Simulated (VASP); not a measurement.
These are PBE GGA + U (Dudarev), VASP's PBE PAW potentials (set 64) (plane waves; VASP) values and carry that method's errors.

VASP input:

**INCAR**
```
# general
SYSTEM    = FePt
PREC      = Accurate
ENCUT     = 400
LREAL     = .False.
LASPH     = .True.

# electronic loop
EDIFF     = 1E-6
NELM      = 100
ALGO      = Normal
LMAXMIX   = 2

# smearing
ISMEAR    = 1
SIGMA     = 0.1

# functional
GGA       = PE

# spin
ISPIN     = 2
MAGMOM    = 3.0 0.0

# DFT+U
LDAU      = .True.
LDAUTYPE  = 2
LDAUL     = 2 -1
LDAUU     = 5.0 0
LDAUJ     = 0 0
LDAUPRINT = 1

# ions
ISIF      = 2

# output
LWAVE     = .False.
LCHARG    = .False.
LORBIT    = 10
```

KPOINTS:
```
kpoints
0
Gamma
 12 12 9
0 0 0
```

### POSCAR
```
FePt
1
    2.6556720000     0.0000000000     0.0000000000
    0.0000000000     2.7381800000     0.0000000000
    0.0000000000     0.0000000000     3.6336920000
Fe Pt
1 1
Direct
  0.0000000000   0.0000000000   0.0000000000
  0.5148810000   0.5000000000   0.5000000000
```

POTCAR, in this order: Fe Pt (PBE.64 set). Program: vasp_std.

Output

OUTCAR:
```
 ion  position               nearest neighbor table
   1  0.000  0.000  0.000-   2 2.61   2 2.61   2 2.61   2 2.61   2 2.65   2 2.65   2 2.65   2 2.65
  LATTYP: Found a simple orthorhombic cell.
 ALAT       =     2.6556720000
 B/A-ratio  =     1.0310685958
 C/A-ratio  =     1.3682759015
 Subroutine PRICEL returns:
 Original cell was already a primitive cell.
 Subroutine GETGRP returns: Found  4 space group operations
The static configuration has the point symmetry C_2v.
The dynamic configuration has the point symmetry C_2v.
The overall configuration has the point symmetry C_2v.
 Subroutine INISYM returns: Found  4 space group operations
 Subroutine IBZKPT returns following result:
 Found    245 irreducible k-points:

 Following reciprocal coordinates:
            Coordinates               Weight
  0.000000  0.000000  0.000000      1.000000
  0.083333  0.000000  0.000000      2.000000
  0.166667  0.000000  0.000000      2.000000
  0.250000  0.000000  0.000000      2.000000
  0.333333  0.000000  0.000000      2.000000
  0.416667  0.000000  0.000000      2.000000
  0.500000  0.000000  0.000000      1.000000
  0.000000  0.083333  0.000000      2.000000
  0.083333  0.083333  0.000000      4.000000
  0.166667  0.083333  0.000000      4.000000
  0.250000  0.083333  0.000000      4.000000
  0.333333  0.083333  0.000000      4.000000
  0.416667  0.083333  0.000000      4.000000
  0.500000  0.083333  0.000000      2.000000
  0.000000  0.166667  0.000000      2.000000
  0.083333  0.166667  0.000000      4.000000
  0.166667  0.166667  0.000000      4.000000
  0.250000  0.166667  0.000000      4.000000
  0.333333  0.166667  0.000000      4.000000
  0.416667  0.166667  0.000000      4.000000
  0.500000  0.166667  0.000000      2.000000
  0.000000  0.250000  0.000000      2.000000
...
```

OSZICAR:
```
       N       E                     dE             d eps       ncg     rms          rms(c)
DAV:   1     0.824150250899E+02    0.82415E+02   -0.74877E+03 15371   0.110E+03
DAV:   2    -0.938793116531E+01   -0.91803E+02   -0.82165E+02 15064   0.230E+02
DAV:   3    -0.121892064038E+02   -0.28013E+01   -0.27644E+01 18257   0.513E+01
DAV:   4    -0.122154776323E+02   -0.26271E-01   -0.26264E-01 17027   0.417E+00
DAV:   5    -0.122161392012E+02   -0.66157E-03   -0.66155E-03 19528   0.738E-01    0.198E+01
DAV:   6    -0.118883981274E+02    0.32774E+00   -0.10038E+01 16011   0.863E+01    0.162E+01
DAV:   7    -0.116672595958E+02    0.22114E+00   -0.28022E+00 17259   0.434E+01    0.893E+00
DAV:   8    -0.116326497378E+02    0.34610E-01   -0.21087E-01 20080   0.114E+01    0.372E+00
DAV:   9    -0.116390566145E+02   -0.64069E-02   -0.12127E-01 21644   0.693E+00    0.168E+00
DAV:  10    -0.116631284768E+02   -0.24072E-01   -0.66714E-02 18709   0.374E+00    0.703E-01
DAV:  11    -0.116877639740E+02   -0.24635E-01   -0.34992E-02 19586   0.187E+00    0.812E-01
DAV:  12    -0.116359033441E+02    0.51861E-01   -0.26094E-02 17981   0.390E+00    0.156E+00
DAV:  13    -0.116529550867E+02   -0.17052E-01   -0.23445E-03 17940   0.994E-01    0.136E+00
DAV:  14    -0.117143464277E+02   -0.61391E-01   -0.99040E-02 17886   0.576E+00    0.411E-01
DAV:  15    -0.117405224234E+02   -0.26176E-01   -0.52548E-02 20887   0.238E+00    0.410E-01
DAV:  16    -0.117541129925E+02   -0.13591E-01   -0.15238E-02 20384   0.103E+00    0.680E-01
DAV:  17    -0.117549831572E+02   -0.87016E-03   -0.34797E-03 19242   0.778E-01    0.898E-01
DAV:  18    -0.117485687054E+02    0.64145E-02   -0.11471E-03 18324   0.820E-01    0.109E+00
DAV:  19    -0.117540311581E+02   -0.54625E-02   -0.10906E-03 17106   0.703E-01    0.947E-01
DAV:  20    -0.117663833802E+02   -0.12352E-01   -0.97708E-03 17506   0.198E+00    0.538E-01
DAV:  21    -0.117724621110E+02   -0.60787E-02   -0.85567E-03 18804   0.170E+00    0.211E-01
DAV:  22    -0.117727188339E+02   -0.25672E-03   -0.61175E-04 19050   0.366E-01    0.256E-01
DAV:  23    -0.117722666381E+02    0.45220E-03   -0.15320E-04 19569   0.281E-01    0.313E-01
DAV:  24    -0.117726299343E+02   -0.36330E-03   -0.73187E-05 18604   0.176E-01    0.285E-01
DAV:  25    -0.117718016053E+02    0.82833E-03   -0.25256E-04 19528   0.394E-01    0.298E-01
DAV:  26    -0.117751378560E+02   -0.33363E-02   -0.45066E-03 18280   0.144E+00    0.430E-02
DAV:  27    -0.117756202412E+02   -0.48239E-03   -0.74260E-04 19647   0.350E-01    0.831E-02
DAV:  28    -0.117754913670E+02    0.12887E-03   -0.15636E-03 18071   0.782E-01    0.218E-01
DAV:  29    -0.117758588103E+02   -0.36744E-03   -0.36595E-04 21764   0.341E-01    0.200E-01
DAV:  30    -0.117765532580E+02   -0.69445E-03   -0.77740E-04 18191   0.669E-01    0.672E-02
DAV:  31    -0.117767624485E+02   -0.20919E-03   -0.19617E-04 21746   0.238E-01    0.379E-02
DAV:  32    -0.117768243155E+02   -0.61867E-04   -0.29892E-05 20822   0.811E-02    0.435E-02
DAV:  33    -0.117767680017E+02    0.56314E-04   -0.15891E-05 18765   0.839E-02    0.658E-02
DAV:  34    -0.117766979573E+02    0.70044E-04   -0.77667E-06 21344   0.598E-02    0.776E-02
DAV:  35    -0.117768320448E+02   -0.13409E-03   -0.32139E-05 19622   0.141E-01    0.526E-02
DAV:  36    -0.117769777112E+02   -0.14567E-03   -0.20716E-04 20372   0.341E-01    0.614E-03
DAV:  37    -0.117770484990E+02   -0.70788E-04   -0.11120E-04 22032   0.195E-01    0.984E-03
DAV:  38    -0.117771124314E+02   -0.63932E-04   -0.32996E-05 20917   0.824E-02    0.765E-03
DAV:  39    -0.117771097488E+02    0.26825E-05   -0.16667E-05 18562   0.812E-02    0.274E-02
DAV:  40    -0.117771052421E+02    0.45068E-05   -0.10820E-06 10905   0.141E-02    0.307E-02
DAV:  41    -0.117771048717E+02    0.37040E-06   -0.28111E-07  8020   0.685E-03
   1 F= -.11777105E+02 E0= -.11777141E+02  d E =0.108927E-03  mag=     3.5890
```

**OUTCAR**
```
------------------------ aborting loop because EDIFF is reached ----------------------------------------
  FORCE on cell =-STRESS in cart. coord.  units (eV):
  Direction    XX          YY          ZZ          XY          YZ          ZX
  --------------------------------------------------------------------------------------
  Total        5.8547694      4.1142868      4.4602389      0.0000000      0.0000000      0.0000000
  in kB      355.0061154    249.4713078    270.4482412      0.0000000      0.0000000      0.0000000
  external PRESSURE =     291.6418882 kB  Pullay stress =       0.0000000 kB
  volume of cell :       26.42
      direct lattice vectors                 reciprocal lattice vectors
     2.655672000  0.000000000  0.000000000     0.376552526  0.000000000  0.000000000
     0.000000000  2.738180000  0.000000000     0.000000000  0.365206086  0.000000000
     0.000000000  0.000000000  3.633692000     0.000000000  0.000000000  0.275202191
 POSITION                                       TOTAL-FORCE (eV/Angst)
 -----------------------------------------------------------------------------------
      0.00000      0.00000      0.00000         0.243459      0.000000      0.000000
      1.36736      1.36909      1.81685        -0.243459      0.000000      0.000000
 -----------------------------------------------------------------------------------
    total drift:                               -0.000024      0.000000      0.000000
  FREE ENERGIE OF THE ION-ELECTRON SYSTEM (eV)
  ---------------------------------------------------
  free  energy   TOTEN  =       -11.7771048717 eV

  energy  without entropy=      -11.7772137983  energy(sigma->0) =      -11.77714118

 total charge

# of ion       s       p       d       tot
------------------------------------------
    1        0.436   0.505   6.154   7.095
    2        0.755   0.685   8.194   9.635
--------------------------------------------------
tot          1.192   1.190  14.348  16.730

 magnetization (x)

# of ion       s       p       d       tot
------------------------------------------
    1        0.022   0.005   3.431   3.458
    2       -0.037  -0.048   0.231   0.147
--------------------------------------------------
tot         -0.015  -0.043   3.662   3.604
```
(Selected blocks of OUTCAR.)

The compound is FePt in a distorted L1_0 structure: the tetragonal cell is strained to an orthorhombic one (a and b differ) and the atoms are displaced from their ideal sites. Nothing was relaxed at this level, so the stress and forces are not those of equilibrium FePt. The U of 5 eV on Fe is a test setting, not a recommended choice for this itinerant metal. The run is one of a series of settings (LDAU = .TRUE., LDAUJ = 0 0, LDAUL = 2 -1, LDAUTYPE = 2, LDAUU = 5.0 0, LMAXMIX = 2 against the base run), some of them coarse on purpose.
